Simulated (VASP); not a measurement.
These are PBE GGA with D3 dispersion (Becke-Johnson damping), VASP's PBE PAW potentials (set 64) (plane waves; VASP 6.6.1) values and carry that method's errors.

Gaps are without spin-orbit coupling.

```json
{
  "volume_per_atom": "12.15 Å³/atom",
  "band gap (over mesh and band path)": "0.75 eV",
  "smallest direct gap (over mesh and band path)": "0.75 eV",
  "hill_bulk_modulus": "1360 kbar",
  "hill_shear_modulus": "39.4 GPa"
}
```

Question: Which relaxed crystal gives these values?
(A) SrTe, Fm-3m (225)
(B) ZnO, P6_3mc (186)
(C) RbBr, Fm-3m (225)
(D) AlN, P6_3mc (186)

Answer: B, ZnO, P6_3mc (186)
